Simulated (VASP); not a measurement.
# AlAs (Imm2) in VASP: single point with HSE06

Aim: the single point of AlAs with HSE06.

Program: VASP 6.6.1. These are calculated values, not measurements. Logs are shortened: lines on timing, memory, paths and dates and some standing lists are left out, and cuts for length are marked.

### 1 The cell of the first run

The structure is orthorhombic, space group Imm2 (No. 44). Conventional cell: a = 4.003 Å, b = 4.019 Å, c = 5.661 Å, α = 90.00°, β = 90.00°, γ = 90.00°. Al (site symmetry mm2) has 4 As at 2.45 to 2.46 Å within 3.2 Å. As (site symmetry mm2) has 4 Al at 2.45 to 2.46 Å within 3.2 Å.

### 2 Single point, HSE06

POSCAR

```
AlAs
1.0
    4.0029314883      0.0000000000      0.0000000000
    0.0000000000      5.6610000000      0.0000000000
    0.0000000000      0.0000000000      4.0191446906
Al As
2 2
Direct
    0.0000000000      0.0003833687      0.0000000000
    0.5000000000      0.5003833687      0.5000000000
    0.5000000000      0.7496166313      0.0000000000
    0.0000000000      0.2496166313      0.5000000000
```

INCAR.step1

```
SYSTEM = AlAs
  PREC = Accurate
  ENCUT = 400
  EDIFF = 1E-5
  ISMEAR = 0
  SIGMA = 0.01
  LREAL = .FALSE.
  LASPH = .TRUE.
  NELM = 120
  ALGO = Normal
  ISIF = 2
  LWAVE = .TRUE.
  LCHARG = .FALSE.
  GGA = PE
  NBANDS = 16
  GGA_COMPAT = .FALSE.
  LUSENCCL = .FALSE.
```

INCAR.step2

```
SYSTEM = AlAs
  PREC = Accurate
  ENCUT = 400
  EDIFF = 1E-6
  ISMEAR = 0
  SIGMA = 0.01
  LREAL = .FALSE.
  LASPH = .TRUE.
  NELM = 120
  ALGO = Normal
  ISIF = 2
  LWAVE = .FALSE.
  LCHARG = .FALSE.
  GGA = PE
  LHFCALC = .TRUE.
  HFSCREEN = 0.2079
  PRECFOCK = Normal
  ISTART = 1
  NBANDS = 16
  GGA_COMPAT = .FALSE.
  LUSENCCL = .FALSE.
```

KPOINTS

```
Automatic mesh
0
G
  6 4 6
  0 0 0
```

Potentials or basis: VASP PAW PBE potentials, release 64 (Al, As).

The run is started by

```
$ cat potpaw_PBE.64/Al/POTCAR potpaw_PBE.64/As/POTCAR > POTCAR
$ cp INCAR.step1 INCAR
$ mpirun -np 1 vasp_std > vasp.out
$ cp INCAR.step2 INCAR
$ mpirun -np 1 vasp_std > vasp.out
```

OUTCAR:

```text
SYSTEM = AlAs
   PREC = Accurate
   ENCUT = 400
   EDIFF = 1E-6
   ISMEAR = 0
   LREAL = .FALSE.
   LASPH = .TRUE.
   NELM = 120
   ISIF = 2
   GGA = PE
   LHFCALC = .TRUE.
   HFSCREEN = 0.2079
   PRECFOCK = Normal
   ISTART = 1

 ion  position               nearest neighbor table
   1  0.000  0.000  0.000-   3 2.45   3 2.45   4 2.46   4 2.46
   2  0.500  0.500  0.500-   4 2.45   4 2.45   3 2.46   3 2.46
   3  0.500  0.750  0.000-   1 2.45   1 2.45   2 2.46   2 2.46
   4  0.000  0.250  0.500-   2 2.45   2 2.45   1 2.46   1 2.46

  LATTYP: Found a simple orthorhombic cell.
 ALAT       =     4.0029314883
 B/A-ratio  =     1.0040503322
 C/A-ratio  =     1.4142135624

  Lattice vectors:

 A1 = (  -4.0029314883,   0.0000000000,   0.0000000000)
 A2 = (   0.0000000000,   0.0000000000,   4.0191446906)
 A3 = (   0.0000000000,   5.6610000000,   0.0000000000)

Analysis of symmetry for initial positions (statically):
=====================================================================
 Subroutine PRICEL returns following result:

  LATTYP: Found a body centered orthorhombic cell.
 ALAT       =     4.0029314883
 B/A-ratio  =     1.0040503322
 C/A-ratio  =     1.4142135624

  Lattice vectors:

 A1 = (   2.0014657441,   2.8305000000,   2.0095723453)
 A2 = (  -2.0014657441,   2.8305000000,  -2.0095723453)
 A3 = (  -2.0014657441,  -2.8305000000,   2.0095723453)

   2 primitive cells build up your supercell.

 Routine SETGRP: Setting up the symmetry group for a
 simple orthorhombic supercell.

 Subroutine GETGRP returns: Found  4 space group operations
 (whereof  4 operations were pure point group operations)
 out of a pool of  8 trial point group operations.

The static configuration has the point symmetry C_2v.

Analysis of symmetry for dynamics (positions and initial velocities):
=====================================================================
 Subroutine PRICEL returns following result:

  LATTYP: Found a body centered orthorhombic cell.
 ALAT       =     4.0029314883
 B/A-ratio  =     1.0040503322
 C/A-ratio  =     1.4142135624

  Lattice vectors:

 A1 = (   2.0014657441,   2.8305000000,   2.0095723453)
 A2 = (  -2.0014657441,   2.8305000000,  -2.0095723453)
 A3 = (  -2.0014657441,  -2.8305000000,   2.0095723453)

   2 primitive cells build up your supercell.

 Routine SETGRP: Setting up the symmetry group for a
 simple orthorhombic supercell.

 Subroutine GETGRP returns: Found  4 space group operations
 (whereof  4 operations were pure point group operations)
 out of a pool of  8 trial point group operations.

The dynamic configuration has the point symmetry C_2v.

 Subroutine INISYM returns: Found  4 space group operations
 (whereof  4 operations are pure point group operations),
 and found     2 'primitive' translations

----------------------------------------------------------------------------------------

                                     Primitive cell

  volume of cell :      45.5381

  direct lattice vectors                    reciprocal lattice vectors
     2.001465744  2.830500000  2.009572345     0.000000000  0.176647235  0.248809156
    -2.001465744  2.830500000 -2.009572345    -0.249816916  0.176647235  0.000000000
    -2.001465744 -2.830500000  2.009572345    -0.249816916  0.000000000  0.248809156

  length of vectors
     4.006990939  4.006990939  4.006990939     0.305139709  0.305961987  0.352582597

  position of ions in fractional coordinates (direct lattice)
     0.000383369  0.000383369  0.000000000
     0.749616631  0.249616631  0.500000000

  ion indices of the primitive-cell ions
   primitive index   ion index
                 1           1
                 2           4

----------------------------------------------------------------------------------------

 KPOINTS: Automatic mesh

Automatic generation of k-mesh.
 Grid dimensions read from file:
 generate k-points for:    6    4    6

 Generating k-lattice:

  Cartesian coordinates                     Fractional coordinates (reciprocal lattice)
     0.041636153  0.000000000  0.000000000     0.166666667  0.000000000  0.000000000
     0.000000000  0.044161809  0.000000000     0.000000000  0.250000000  0.000000000
     0.000000000  0.000000000  0.041468193     0.000000000  0.000000000  0.166666667

  Length of vectors
     0.041636153  0.044161809  0.041468193

  Shift w.r.t. Gamma in fractional coordinates (k-lattice)
     0.000000000  0.000000000  0.000000000

 Subroutine IBZKPT returns following result:
 ===========================================

 Found     48 irreducible k-points:

 Following reciprocal coordinates:
            Coordinates               Weight
  0.000000  0.000000  0.000000      1.000000
  0.166667  0.000000  0.000000      2.000000
  0.333333  0.000000  0.000000      2.000000
  0.500000  0.000000  0.000000      1.000000
  0.000000  0.250000  0.000000      2.000000
  0.166667  0.250000  0.000000      4.000000
[... 16 lines left out ...]
  0.333333  0.500000  0.166667      4.000000
  0.500000  0.500000  0.166667      2.000000
 [... further k-points ...]
   k-points           NKPTS =     48   k-points in BZ     NKDIM =    144   number of bands    NBANDS=     16
   number of dos      NEDOS =    301   number of ions     NIONS =      4
   total plane-waves  NPLWV =  31360
   dimension x,y,z NGX =    28 NGY =   40 NGZ =   28
   dimension x,y,z NGXF=    56 NGYF=   80 NGZF=   56
   ions per type =               2   2
   NGX,Y,Z   is equivalent  to a cutoff of  11.63, 11.75, 11.58 a.u.
   NGXF,Y,Z  is equivalent  to a cutoff of  23.26, 23.49, 23.16 a.u.
 SYSTEM =  AlAs
   PREC   = accura    normal or accurate (medium, high low for compatibility)
   ISTART =      1    job   : 0-new  1-cont  2-samecut
   ICHARG =      0    charge: 1-file 2-atom 10-const
   ISPIN  =      1    spin polarized calculation?
   LNONCOLLINEAR =      F non collinear calculations
   LSORBIT =      F    spin-orbit coupling
   LASPH  =      T    aspherical Exc in radial PAW
   ENCUT  =  400.0 eV  29.40 Ry    5.42 a.u.   6.53  9.23  6.55*2*pi/ulx,y,z
   NELM   =    120;   NELMIN=  2; NELMDL=  0     # of ELM steps
   EDIFF  = 0.1E-05   stopping-criterion for ELM
   LREAL  =      F    real-space projection
   EDIFFG = 0.1E-04   stopping-criterion for IOM
   NSW    =      0    number of steps for IOM
   IBRION =     -1    ionic relax: 0-MD 1-quasi-New 2-CG
   NFREE  =      0    steps in history (QN), initial steepest desc. (CG)
   ISIF   =      2    stress and relaxation
   ISYM   =      3    0-nonsym 1-usesym 2-fastsym
   POTIM  = 0.5000    time-step for ionic-motion
   TEBEG  =    0.0;   TEEND  =   0.0 temperature during run
   PSTRESS=    0.0 pullay stress
   NELECT =      16.0000    total number of electrons
   NUPDOWN=      -1.0000    fix difference up-down
   EMIN   =  10.00;   EMAX   =-10.00  energy-range for DOS
   EFERMI =   0.00;   METHOD = LEGACY
   ISMEAR =     0;   SIGMA  =   0.01  broadening in eV -4-tet -1-fermi 0-gaus
   EFERMI_NEDOS =   21; number of points for ismear=-14 and -15
   IALGO  =     38    algorithm
   IMIX   =      1    mixing-type and parameters
     AMIX     =   0.40;   BMIX     =  1.00
     AMIX_MAG =   1.60;   BMIX_MAG =  1.00
  volume/ion in A,a.u.               =      22.77       153.65
  Fermi-wavevector in a.u.,A,eV,Ry     =   0.916881  1.732655 11.438031  0.840672
  Thomas-Fermi vector in A             =   2.041787
   LORBIT       =      0    0 simple, 1 ext, 2 COOP (PROOUT), +10 PAW based schemes
   GGA     = PE    functional components
   LHFCALC =     T    Hartree Fock is set to
   PRECFOCK=normal    Normal, Fast or Accurate (Low or Medium for compatibility)
   ENCUT4O =  -1.0   cutoff for four orbital integrals eV
   NKREDX  =     1    reduce k-point grid by
   NKREDY  =     1    reduce k-point grid by
   NKREDZ  =     1    reduce k-point grid by
   AEXX    =    0.2500 exact exchange contribution
   HFSCREEN=    0.2079 screening length (either q_TF or 0.3 A-1)
   HFSCREENC=   0.2079 screening length for correlation (either q_TF or 0.3 A-1)
   ENCUTFOCK=  -1.0 apply spherical cutoff to Coloumb kernel
   IVDW    =     0    specifies the selected vdW correction
   LEPSILON=     F    determine dielectric tensor
   LRPA    =     F    only Hartree local field effects (RPA)
 non-spin polarized calculation
 Gauss-broadening in eV      SIGMA  =   0.01
  energy-cutoff  :      400.00
  volume of cell :       91.08
 maximum number of plane-waves:      1680
 NGX is ok and might be reduce to    28
  NGX = 20; NGY = 28; NGZ = 20

 number of electron      16.0000003 magnetization

 Free energy of the ion-electron system (eV)
  ---------------------------------------------------
  ext. energy  EPLUGINS =         0.00000000
  ---------------------------------------------------
  free energy    TOTEN  =       -21.94118491 eV

  energy without entropy =      -21.94118491  energy(sigma->0) =      -21.94118491

 E-fermi :   3.5112     XC(G=0):  -7.5407

 val. band max:        3.4101838691   @ k =   0.0000   0.0000   0.0000
 cond. band min:       5.4806326307   @ k =   0.0000   0.0000   0.0000
 fundamental gap:      2.0704487616
 Fermi energy:         3.5112117758

 k-point     1 :       0.0000    0.0000    0.0000
  band No.  band energies     occupation
      1      -9.6648      2.00000
      2      -7.4465      2.00000
      3      -2.5575      2.00000
      4       0.9882      2.00000
      5       1.0405      2.00000
      6       3.3698      2.00000
[... 8 lines left out ...]
     15      13.2536      0.00000
     16      13.4546      0.00000

 k-point     2 :       0.1667    0.0000    0.0000
  band No.  band energies     occupation
      1      -9.4624      2.00000
      2      -7.4418      2.00000
      3      -2.4092      2.00000
      4       0.1756      2.00000
      5       1.1758      2.00000
      6       1.8739      2.00000
[... 8 lines left out ...]
     15      12.3311      0.00000
     16      13.0627      0.00000
[... 387 lines left out ...]
      5       0.8964      2.00000
      6       0.8964      2.00000
[... 8 lines left out ...]
     15      11.8855      0.00000
     16      11.8855      0.00000

 k-point    24 :       0.5000    0.5000    0.1667
  band No.  band energies     occupation
      1      -7.9273      2.00000
      2      -7.9273      2.00000
      3      -2.5351      2.00000
      4      -2.5351      2.00000
      5       1.2768      2.00000
      6       1.2768      2.00000
[... 8 lines left out ...]
     15      12.5944      0.00000
     16      12.5944      0.00000

 [... further k-points ...]

------------------------ aborting loop because EDIFF is reached ----------------------------------------

  FORCE on cell =-STRESS in cart. coord.  units (eV):
  Direction    XX          YY          ZZ          XY          YZ          ZX
  --------------------------------------------------------------------------------------
  -------------------------------------------------------------------------------------
  Total        0.2861129      0.1849153      0.0522255      0.0000000      0.0000000      0.0000000
  in kB        5.0331875      3.2529575      0.9187299      0.0000000      0.0000000      0.0000000
  external PRESSURE =       3.0682916 kB  Pullay stress =       0.0000000 kB

 VOLUME and BASIS-vectors are now :
 -----------------------------------------------------------------------------
  energy-cutoff  :      400.00
  volume of cell :       91.08
      direct lattice vectors                 reciprocal lattice vectors
     4.002931488  0.000000000  0.000000000     0.249816916  0.000000000  0.000000000
     0.000000000  5.661000000  0.000000000     0.000000000  0.176647235  0.000000000
     0.000000000  0.000000000  4.019144691     0.000000000  0.000000000  0.248809156

 POSITION                                       TOTAL-FORCE (eV/Angst)
 -----------------------------------------------------------------------------------
      0.00000      0.00217      0.00000         0.000000     -0.009729      0.000000
      2.00147      2.83267      2.00957         0.000000     -0.009729      0.000000
      2.00147      4.24358      0.00000         0.000000      0.009729     -0.000000
      0.00000      1.41308      2.00957         0.000000      0.009729     -0.000000
 -----------------------------------------------------------------------------------
    total drift:                               -0.000000      0.000014      0.000000

  FREE ENERGIE OF THE ION-ELECTRON SYSTEM (eV)
  ---------------------------------------------------
  free  energy   TOTEN  =       -21.9411849116 eV

  energy  without entropy=      -21.9411849116  energy(sigma->0) =      -21.94118491
```

Run time: 45 min. Hardware: 1 × NVIDIA H100 80GB with 1 thread of AMD EPYC 7R13 (Zen 3), shared host; peak memory 1.2 GiB.

What came out:

* Free energy: -21.9412 eV
* Pressure: 0.3 GPa
* Largest force: 0.010 eV/Å
* Band gap on the k mesh: 2.07 eV

Forces on the atoms (eV/Å):
```
Al   0.000 -0.010  0.000
Al   0.000 -0.010  0.000
As   0.000  0.010  0.000
As   0.000  0.010  0.000
```

Stress tensor (GPa, compression positive):
```
0.50 0.00 0.00
0.00 0.33 0.00
0.00 0.00 0.09
```

Levels at points of the mesh, in eV from the valence-band top:
| k point | band 5 | band 6 | band 7 | band 8 | band 9 | band 10 | band 11 | band 12 |
| --- | --- | --- | --- | --- | --- | --- | --- | --- |
| (0.00, 0.00, 0.00) | -2.37 | -0.04 | -0.01 | 0.00 | 2.07 | 2.87 | 2.96 | 5.10 |
| (0.50, 0.00, 0.00) | -3.10 | -3.10 | -1.02 | -1.02 | 4.16 | 4.16 | 6.64 | 6.64 |
| (0.00, 0.50, 0.00) | -1.50 | -1.50 | -1.45 | -1.45 | 3.29 | 3.29 | 4.57 | 4.57 |
| (0.50, 0.50, 0.00) | -0.94 | -0.94 | -0.91 | -0.91 | 2.86 | 2.86 | 5.50 | 5.50 |
| (0.00, 0.00, 0.50) | -3.10 | -3.10 | -0.98 | -0.98 | 4.21 | 4.21 | 6.68 | 6.68 |
| (0.50, 0.00, 0.50) | -2.38 | -2.38 | -2.38 | -2.38 | 2.08 | 2.08 | 2.98 | 2.98 |
| (0.00, 0.50, 0.50) | -0.91 | -0.91 | -0.90 | -0.90 | 2.90 | 2.90 | 5.53 | 5.53 |
| (0.50, 0.50, 0.50) | -3.45 | -3.45 | -3.05 | -3.05 | 5.10 | 5.10 | 6.61 | 6.61 |

Caveat: the PAW data sets were made with another functional, which shifts forces and pressure a little. A k mesh can miss the band edges.
